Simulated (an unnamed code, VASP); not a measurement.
# BiSb in two plane-wave programs, part 2 of 2

One calculation is typed for both programs; each brings its own data sets. How far apart do they land? The cell is generated by rule, not measured, and may not be a known phase. The cell is taken from a series of runs on this material, whose earlier steps may have relaxed, scaled, displaced or heated it; both programs get it as it stands.

VASP 6.6.1 and the unnamed code.

So far: Set-up; the unnamed code: zone-centre phonons, PBEsol.

**3. VASP: zone-centre phonons, PBEsol**

Level of this step: PBEsol; plane waves and PAW (Sb, Bi_d); invented cell (VASP).

The same cell, functional, mesh and smearing now go to VASP, with its own data sets.

Lines of VASP's logs that name or quote its potential files are left out.

File INCAR:

```
SYSTEM = BiSb
PREC = Accurate
ENCUT = 500
EDIFF = 1E-08
NELM = 120
ISMEAR = 1
SIGMA = 0.15
LREAL = .FALSE.
ALGO = Normal
GGA = PS
NBANDS = 26
LORBIT = 11
LWAVE = .FALSE.
LCHARG = .FALSE.
ISIF = 2
IBRION = 8
LASPH = .TRUE.
GGA_COMPAT = .FALSE.
KPAR = 2
```

File POSCAR:

```
BiSb
1.0
    5.3022114405     -0.0000030985      0.0000000000
   -2.6511030369      4.5918513530      0.0000000000
    0.0000000000      0.0000000000      6.3872449369
Sb Bi
2 2
Direct
    0.3333333334      0.6666666668      0.2500000000
    0.6666666668      0.3333333334      0.7500000000
    0.6666666668      0.3333333334      0.2500000000
    0.3333333334      0.6666666668      0.7500000000
```

File KPOINTS:

```
Automatic mesh
0
Gamma
10 10 6
0 0 0
```

The projector-augmented-wave data sets are Sb and Bi_d (PBE family, release 64).

The run is started by

```sh
$ mpirun -np 2 vasp_std
```

Numbers of over 12 decimals in the logs are rounded to 6 here.

Log:

```text
[banner, memory and clock lines left out]
running    2 mpi-ranks, on    1 nodes
 distrk:  each k-point on    1 cores,    2 groups
 distr:  one band on    1 cores,    1 groups

 POSCAR found type information on POSCAR SbBi
 POSCAR found :  2 types and       4 ions
|                                                                             |
|               ----> ADVICE to this user running VASP <----                  |
|                                                                             |
|     You enforced a specific xc type in the INCAR file but a different       |
|     [... a line on the potential file left out ...]
|     I HOPE YOU KNOW WHAT YOU ARE DOING!                                     |
|                                                                             |

 LDA part: xc-table for (Slater+PW92), standard interpolation
 POSCAR, INCAR and KPOINTS ok, starting setup
 FFT: planning ... GRIDC
 FFT: planning ... GRID_SOFT
 FFT: planning ... GRID
 WAVECAR not read
 entering main loop
       N       E                     dE             d eps       ncg     rms          rms(c)
DAV:   1     0.368165159024E+03    0.36817E+03   -0.18572E+04  2992   0.145E+03
DAV:   2     0.166050874901E+02   -0.35156E+03   -0.34708E+03  3244   0.376E+02
DAV:   3    -0.159656777095E+02   -0.32571E+02   -0.31917E+02  3628   0.137E+02
DAV:   4    -0.170936774928E+02   -0.11280E+01   -0.11255E+01  3450   0.285E+01
DAV:   5    -0.171422654723E+02   -0.48588E-01   -0.48582E-01  4058   0.541E+00    0.281E+00
DAV:   6    -0.170358825271E+02    0.10638E+00   -0.31878E-01  3526   0.278E+00    0.153E+00
DAV:   7    -0.170204753860E+02    0.15407E-01   -0.49994E-02  3590   0.106E+00    0.808E-01
DAV:   8    -0.170178251101E+02    0.26503E-02   -0.13603E-02  3466   0.569E-01    0.953E-02
DAV:   9    -0.170179178986E+02   -0.92789E-04   -0.12028E-03  3324   0.178E-01    0.468E-02
DAV:  10    -0.170182539440E+02   -0.33605E-03   -0.51303E-04  3076   0.102E-01    0.193E-02
DAV:  11    -0.170182590246E+02   -0.50806E-05   -0.23083E-05  3800   0.249E-02    0.102E-02
DAV:  12    -0.170182694081E+02   -0.10384E-04   -0.21777E-05  3138   0.183E-02    0.129E-03
DAV:  13    -0.170182695415E+02   -0.13333E-06   -0.43833E-07  4010   0.462E-03    0.613E-04
DAV:  14    -0.170182697436E+02   -0.20218E-06   -0.11792E-07  2634   0.131E-03    0.214E-04
DAV:  15    -0.170182698060E+02   -0.62370E-07   -0.11745E-08  2472   0.657E-04    0.114E-04
DAV:  16    -0.170182698047E+02    0.13042E-08   -0.12188E-09  1740   0.363E-04
   1 F= -.17018270E+02 E0= -.17017756E+02  d E =-.154204E-02
 Linear response reoptimize wavefunctions to high precision
DAV:   1    -0.170182698030E+02    0.17117E-08   -0.29277E-10  1688   0.160E-04
DAV:   2    -0.170182698031E+02   -0.64574E-10   -0.11422E-10  1648   0.110E-04
 Linear response DOF=           4
 Linear response progress:
  Degree of freedom:   1/  4
       N       E                     dE             d eps       ncg     rms          rms(c)
RMM:   1    -0.298037576238E-01   -0.29804E-01    0.23391E-02 18173   0.903E-01
RMM:   2    -0.281254747098E-01    0.16783E-02   -0.32642E-03 17006   0.262E-01    0.377E-02
RMM:   3    -0.281941676806E-01   -0.68693E-04   -0.28974E-04 20395   0.893E-02    0.184E-02
RMM:   4    -0.282528766535E-01   -0.58709E-04   -0.37180E-05 20312   0.347E-02    0.526E-03
RMM:   5    -0.282725753483E-01   -0.19699E-04   -0.61499E-06 21555   0.138E-02    0.233E-03
RMM:   6    -0.282680599065E-01    0.45154E-05   -0.16960E-07 21066   0.311E-03    0.743E-04
RMM:   7    -0.282681261322E-01   -0.66226E-07   -0.87879E-08 21241   0.960E-04    0.268E-04
RMM:   8    -0.282686296501E-01   -0.50352E-06   -0.34678E-08 20814   0.452E-04    0.411E-05
RMM:   9    -0.282687357330E-01   -0.10608E-06    0.16010E-07 21505   0.161E-04    0.270E-05
RMM:  10    -0.282688140997E-01   -0.78367E-07    0.80605E-09 21637   0.710E-05    0.569E-06
RMM:  11    -0.282688183785E-01   -0.42788E-08    0.90518E-09 21711   0.321E-05    0.100E-06
 first order change of Fermi-energy   0.77193E-04
 force on displaced ion       1 direction 1 :  -3.214  -0.003   0.000
 Linear response progress:
  Degree of freedom:   2/  4
       N       E                     dE             d eps       ncg     rms          rms(c)
RMM:   1    -0.326150878053E-01   -0.32615E-01    0.27859E-02  6017   0.872E-01
RMM:   2    -0.313167702336E-01    0.12983E-02   -0.32593E-03  6293   0.215E-01    0.493E-02
RMM:   3    -0.313651599825E-01   -0.48390E-04   -0.26258E-04  6975   0.743E-02    0.290E-02
RMM:   4    -0.314818450476E-01   -0.11669E-03   -0.70449E-05  6729   0.356E-02    0.464E-03
RMM:   5    -0.314967076809E-01   -0.14863E-04   -0.11777E-05  7358   0.110E-02    0.227E-03
RMM:   6    -0.314954176185E-01    0.12901E-05   -0.11785E-06  6914   0.260E-03    0.623E-04
RMM:   7    -0.314937323022E-01    0.16853E-05   -0.31824E-07  7355   0.819E-04    0.173E-04
RMM:   8    -0.314933392065E-01    0.39310E-06   -0.14383E-07  6954   0.307E-04    0.420E-05
RMM:   9    -0.314934165219E-01   -0.77315E-07   -0.50369E-07  7210   0.129E-04    0.101E-05
RMM:  10    -0.314934629059E-01   -0.46384E-07   -0.15815E-07  6916   0.571E-05    0.581E-06
RMM:  11    -0.314934668102E-01   -0.39043E-08   -0.40127E-08  7325   0.323E-05    0.209E-06
 first order change of Fermi-energy  -0.79359E-04
 force on displaced ion       1 direction 3 :   0.000  -0.000  -0.760
 Linear response progress:
  Degree of freedom:   3/  4
       N       E                     dE             d eps       ncg     rms          rms(c)
RMM:   1    -0.334386614568E+00   -0.33439E+00    0.20318E-01 14295   0.799E+00
RMM:   2    -0.342209470316E+00   -0.78229E-02   -0.20435E-02 17293   0.925E-01    0.338E-02
RMM:   3    -0.342273766570E+00   -0.64296E-04   -0.16519E-03 20437   0.279E-01    0.211E-02
RMM:   4    -0.342172333703E+00    0.10143E-03   -0.11646E-04 20752   0.811E-02    0.474E-03
RMM:   5    -0.342189706336E+00   -0.17373E-04   -0.13930E-05 21008   0.271E-02    0.222E-03
RMM:   6    -0.342205062648E+00   -0.15356E-04   -0.24427E-06 20676   0.108E-02    0.704E-04
RMM:   7    -0.342210670726E+00   -0.56081E-05   -0.13062E-06 20662   0.456E-03    0.284E-04
RMM:   8    -0.342207162629E+00    0.35081E-05   -0.13524E-07 20885   0.182E-03    0.675E-05
RMM:   9    -0.342206544958E+00    0.61767E-06    0.22543E-08 21334   0.649E-04    0.216E-05
RMM:  10    -0.342206550272E+00   -0.53134E-08    0.91290E-09 21292   0.325E-04    0.612E-06
 first order change of Fermi-energy  -0.86347E-04
 force on displaced ion       3 direction 1 :  -3.257  -0.000   0.000
 Linear response progress:
  Degree of freedom:   4/  4
       N       E                     dE             d eps       ncg     rms          rms(c)
RMM:   1    -0.341869226827E+00   -0.34187E+00    0.22517E-01  4988   0.793E+00
RMM:   2    -0.348464567586E+00   -0.65953E-02   -0.16705E-02  5955   0.889E-01    0.467E-02
RMM:   3    -0.348937126542E+00   -0.47256E-03   -0.31363E-03  7024   0.257E-01    0.274E-02
RMM:   4    -0.348618976480E+00    0.31815E-03   -0.15975E-04  6840   0.778E-02    0.495E-03
RMM:   5    -0.348666117403E+00   -0.47141E-04   -0.34354E-04  7042   0.268E-02    0.212E-03
RMM:   6    -0.348644905309E+00    0.21212E-04   -0.20200E-05  7007   0.975E-03    0.740E-04
RMM:   7    -0.348649069745E+00   -0.41644E-05   -0.29752E-05  6824   0.433E-03    0.258E-04
RMM:   8    -0.348643360214E+00    0.57095E-05   -0.68913E-06  6670   0.203E-03    0.638E-05
RMM:   9    -0.348642367305E+00    0.99291E-06    0.12199E-06  7057   0.818E-04    0.385E-05
RMM:  10    -0.348642519396E+00   -0.15209E-06   -0.16128E-06  7006   0.395E-04    0.150E-05
RMM:  11    -0.348642402943E+00    0.11645E-06   -0.79040E-07  7100   0.222E-04    0.719E-06
RMM:  12    -0.348642422553E+00   -0.19610E-07   -0.69409E-07  7261   0.143E-04    0.252E-06
RMM:  13    -0.348642383019E+00    0.39534E-07   -0.96538E-07  7047   0.104E-04    0.131E-06
RMM:  14    -0.348642264946E+00    0.11807E-06    0.12984E-09  7118   0.834E-05    0.850E-07
RMM:  15    -0.348642267047E+00   -0.21017E-08   -0.11331E-07  6937   0.736E-05    0.580E-07
RMM:  16    -0.348642250050E+00    0.16998E-07   -0.64690E-08  6688   0.683E-05    0.309E-07
RMM:  17    -0.348642243655E+00    0.63944E-08   -0.53500E-08  6373   0.657E-05    0.770E-08
 first order change of Fermi-energy   0.22273E-03
 force on displaced ion       3 direction 3 :  -0.000  -0.000  -0.817
 Linear response finished
```

Parts of OUTCAR (step 3):

```text
ion  position               nearest neighbor table
   1  0.333  0.667  0.250-   3 3.06   3 3.06   3 3.06   4 3.19   4 3.19
   2  0.667  0.333  0.750-   4 3.06   4 3.06   4 3.06   3 3.19   3 3.19
   3  0.667  0.333  0.250-   1 3.06   1 3.06   1 3.06   2 3.19   2 3.19
   4  0.333  0.667  0.750-   2 3.06   2 3.06   2 3.06   1 3.19   1 3.19

  LATTYP: Found a hexagonal cell.
 ALAT       =     5.3022114405
 C/A-ratio  =     1.2046379154

 Subroutine GETGRP returns: Found 24 space group operations
 (whereof 12 operations were pure point group operations)

The static configuration has the point symmetry D_3d.
 The point group associated with its full space group is D_6h.

 Found     56 irreducible k-points:

   k-points           NKPTS =     56   k-points in BZ     NKDIM =     56   number of bands    NBANDS=     26

   dimension x,y,z NGX =    40 NGY =   40 NGZ =   48
   dimension x,y,z NGXF=    80 NGYF=   80 NGZF=   96

   ENCUT  =  500.0 eV  36.75 Ry    6.06 a.u.   9.67  9.67 11.65*2*pi/ulx,y,z

   NELECT =      40.0000    total number of electrons

 k-points in reciprocal lattice and weights: Automatic mesh
   0.00000000  0.00000000  0.00000000       0.002
   0.10000000 -0.00000000  0.00000000       0.010
   0.20000000 -0.00000000  0.00000000       0.010
   0.30000000 -0.00000000  0.00000000       0.010
   0.40000000 -0.00000000  0.00000000       0.010
   0.50000000 -0.00000000  0.00000000       0.005
   0.10000000  0.10000000  0.00000000       0.010
   0.20000000  0.10000000  0.00000000       0.020
   0.30000000  0.10000000  0.00000000       0.020
[...]
0.40000000  0.20000000  0.50000000       0.010
   0.30000000  0.30000000  0.50000000       0.010

 average (electrostatic) potential at core
       1 -87.4886       2 -87.4886       3-105.8785       4-105.8785

  Total       -0.0122219     -0.0122219     -0.0154355      0.0000000      0.0000000      0.0000000
  in kB       -0.1259187     -0.1259187     -0.1590275      0.0000000      0.0000000      0.0000000
  external PRESSURE =      -0.1369550 kB  Pullay stress =       0.0000000 kB

  energy-cutoff  :      500.00
  volume of cell :      155.51
      direct lattice vectors                 reciprocal lattice vectors
     5.302211440 -0.000003099  0.000000000     0.188600615  0.108888469  0.000000000
    -2.651103037  4.591851353  0.000000000     0.000000127  0.217777158  0.000000000
     0.000000000  0.000000000  6.387244937     0.000000000  0.000000000  0.156562025

 POSITION                                       TOTAL-FORCE (eV/Angst)
 -----------------------------------------------------------------------------------
      0.00000      3.06123      1.59681         0.000000     -0.000000     -0.000000
      2.65111      1.53062      4.79043        -0.000000      0.000000      0.000000
      2.65111      1.53062      1.59681        -0.000000      0.000000      0.000000
      0.00000      3.06123      4.79043        -0.000000     -0.000000      0.000000
 -----------------------------------------------------------------------------------
    total drift:                               -0.000000     -0.000000     -0.000000

 Eigenvectors and eigenvalues of the dynamical matrix
 ----------------------------------------------------

   1 f  =    3.566797 THz    22.410845 2PiTHz  118.975535 cm-1    14.751080 meV
             X         Y         Z           dx          dy          dz
      0.000002  3.061233  1.596811     0.175029   -0.534665    0.000000
      2.651107  1.530615  4.790434     0.175029   -0.534665    0.000000
      2.651107  1.530615  1.596811    -0.133272    0.407108    0.000000
      0.000002  3.061233  4.790434    -0.133272    0.407108    0.000000

   2 f  =    3.566797 THz    22.410845 2PiTHz  118.975535 cm-1    14.751080 meV
             X         Y         Z           dx          dy          dz
      0.000002  3.061233  1.596811     0.534665    0.175029    0.000000
      2.651107  1.530615  4.790434     0.534665    0.175029   -0.000000
      2.651107  1.530615  1.596811    -0.407108   -0.133272    0.000000
      0.000002  3.061233  4.790434    -0.407108   -0.133272    0.000000

   3 f  =    3.027551 THz    19.022665 2PiTHz  100.988234 cm-1    12.520940 meV
             X         Y         Z           dx          dy          dz
      0.000002  3.061233  1.596811     0.000000    0.000000   -0.581427
      2.651107  1.530615  4.790434    -0.000000   -0.000000    0.581427
      2.651107  1.530615  1.596811    -0.000000   -0.000000   -0.402421
      0.000002  3.061233  4.790434     0.000000    0.000000    0.402421

   4 f  =    2.838307 THz    17.833606 2PiTHz   94.675718 cm-1    11.738288 meV
             X         Y         Z           dx          dy          dz
      0.000002  3.061233  1.596811     0.172431   -0.526706   -0.000000
      2.651107  1.530615  4.790434    -0.172431    0.526706   -0.000000
      2.651107  1.530615  1.596811    -0.136631    0.417350   -0.000000
      0.000002  3.061233  4.790434     0.136631   -0.417350    0.000000

   5 f  =    2.838307 THz    17.833606 2PiTHz   94.675718 cm-1    11.738288 meV
             X         Y         Z           dx          dy          dz
      0.000002  3.061233  1.596811    -0.526706   -0.172431    0.000000
      2.651107  1.530615  4.790434     0.526706    0.172431    0.000000
      2.651107  1.530615  1.596811     0.417350    0.136631   -0.000000
      0.000002  3.061233  4.790434    -0.417350   -0.136631    0.000000

   6 f  =    1.231775 THz     7.739471 2PiTHz   41.087596 cm-1     5.094210 meV
             X         Y         Z           dx          dy          dz
      0.000002  3.061233  1.596811     0.000000    0.000000   -0.402421
      2.651107  1.530615  4.790434     0.000000    0.000000    0.402421
      2.651107  1.530615  1.596811     0.000000    0.000000    0.581427
      0.000002  3.061233  4.790434     0.000000    0.000000   -0.581427

   7 f  =    0.009645 THz     0.060604 2PiTHz    0.321734 cm-1     0.039890 meV
             X         Y         Z           dx          dy          dz
      0.000002  3.061233  1.596811    -0.000000    0.000000   -0.426755
      2.651107  1.530615  4.790434    -0.000000    0.000000   -0.426755
      2.651107  1.530615  1.596811    -0.000000    0.000000   -0.563809
      0.000002  3.061233  4.790434    -0.000000    0.000000   -0.563809

   8 f/i=    0.004174 THz     0.026225 2PiTHz    0.139226 cm-1     0.017262 meV
             X         Y         Z           dx          dy          dz
      0.000002  3.061233  1.596811     0.120637    0.411029    0.000000
      2.651107  1.530615  4.790434     0.120637    0.411029    0.000000
      2.651107  1.530615  1.596811     0.158435    0.539815    0.000000
      0.000002  3.061233  4.790434     0.158435    0.539815    0.000000

   9 f/i=    0.004174 THz     0.026225 2PiTHz    0.139226 cm-1     0.017262 meV
             X         Y         Z           dx          dy          dz
      0.000002  3.061233  1.596811    -0.411029    0.120637    0.000000
      2.651107  1.530615  4.790434    -0.411029    0.120637    0.000000
      2.651107  1.530615  1.596811    -0.539815    0.158435    0.000000
      0.000002  3.061233  4.790434    -0.539815    0.158435    0.000000

  10 f/i=    0.505546 THz     3.176436 2PiTHz   16.863184 cm-1     2.090767 meV
             X         Y         Z           dx          dy          dz
      0.000002  3.061233  1.596811    -0.417349   -0.136633    0.000000
      2.651107  1.530615  4.790434     0.417349    0.136633    0.000000
      2.651107  1.530615  1.596811    -0.526705   -0.172434    0.000000
      0.000002  3.061233  4.790434     0.526705    0.172434    0.000000

  11 f/i=    0.505546 THz     3.176436 2PiTHz   16.863184 cm-1     2.090767 meV
             X         Y         Z           dx          dy          dz
      0.000002  3.061233  1.596811    -0.136633    0.417349   -0.000000
      2.651107  1.530615  4.790434     0.136633   -0.417349   -0.000000
      2.651107  1.530615  1.596811    -0.172434    0.526705   -0.000000
      0.000002  3.061233  4.790434     0.172434   -0.526705   -0.000000

  12 f/i=    2.391872 THz    15.028574 2PiTHz   79.784255 cm-1     9.891982 meV
             X         Y         Z           dx          dy          dz
      0.000002  3.061233  1.596811    -0.000000   -0.000000   -0.563809
      2.651107  1.530615  4.790434    -0.000000   -0.000000   -0.563809
      2.651107  1.530615  1.596811     0.000000    0.000000    0.426755
      0.000002  3.061233  4.790434    -0.000000   -0.000000    0.426755

 ELASTIC MODULI CONTR FROM IONIC RELAXATION (kBar)
 Direction    XX          YY          ZZ          XY          YZ          ZX
 --------------------------------------------------------------------------------
 XX         -89.2993     89.2993     -0.0000      0.0000      0.0000     -0.0000
 YY          89.2993    -89.2993      0.0000      0.0000     -0.0000      0.0000
 ZZ          -0.0000      0.0000     -0.0000      0.0000      0.0000      0.0000
 XY           0.0000      0.0000      0.0000    -89.2993     -0.0000     -0.0000
 YZ           0.0000     -0.0000      0.0000     -0.0000     -0.0000      0.0000
 ZX          -0.0000      0.0000      0.0000     -0.0000      0.0000     -0.0000
 --------------------------------------------------------------------------------
```

**4. Differences**

Known differences besides the potentials themselves: the data sets hold 60 valence electrons in the unnamed code (on its default PAW (the set named soft_2) files) and 40 in VASP; the cutoff is 420 eV in the unnamed code and 500 eV in VASP; the unnamed code makes its cores anew for this functional, VASP keeps those of its PBE data sets. Total energies have different zeros and are not compared.

The two programs side by side:

```
                                                   quantity  unnamed  VASP  difference
     optical mode 1 (imaginary, printed as negative) (cm⁻¹)   -81.1  -79.8        -1.3
optical mode 2 to 3 (imaginary, printed as negative) (cm⁻¹)   -16.7  -16.9        +0.2
                                      optical mode 4 (cm⁻¹)    40.1   41.1        -1.0
                                 optical mode 5 to 6 (cm⁻¹)    94.6   94.7     -0.04 %
                                      optical mode 7 (cm⁻¹)   100.0  101.0     -0.94 %
                                 optical mode 8 to 9 (cm⁻¹)   118.6  119.0     -0.34 %
```

Modes are paired by rising frequency, not by their patterns, so a pair may set unlike modes beside each other; they are those without the splitting of longitudinal modes.

**5. Summary of results**

```
r.m.s. difference of the optical zone-centre modes, each program's sorted by frequency (zone-centre phonons, PBEsol) : 0.66 cm⁻¹
difference in optical mode 7 (zone-centre phonons, PBEsol)                                                           : -0.9 %
```

What this shows: The r.m.s. difference of the optical zone-centre modes, each program's sorted by frequency is 0.66 cm⁻¹ (zone-centre phonons, PBEsol). The data sets hold unlike numbers of valence electrons (60 in the unnamed code and 40 in VASP), so part of the differences may come from the potentials. Among the rows given in per cent, the largest difference of the zone-centre phonons, PBEsol pair is in optical mode 7, -0.9 %. How closely two codes agree says nothing of how well the functional describes the real material.

[Lines on the potential files, build, host, timing and source positions are cut from VASP's logs without a mark.]

[Logs are printed without paths, hosts, clocks, repeated set-up lines and the standing remarks that a program may print on its own settings, such as how far it seeks lower states.]

[Hosts, paths, dates, database ids (printed as entryN), source tags and the programs' standing remarks are cut or masked in the printed files.]

[VASP runs that did not converge can be left out without a line of their own.]
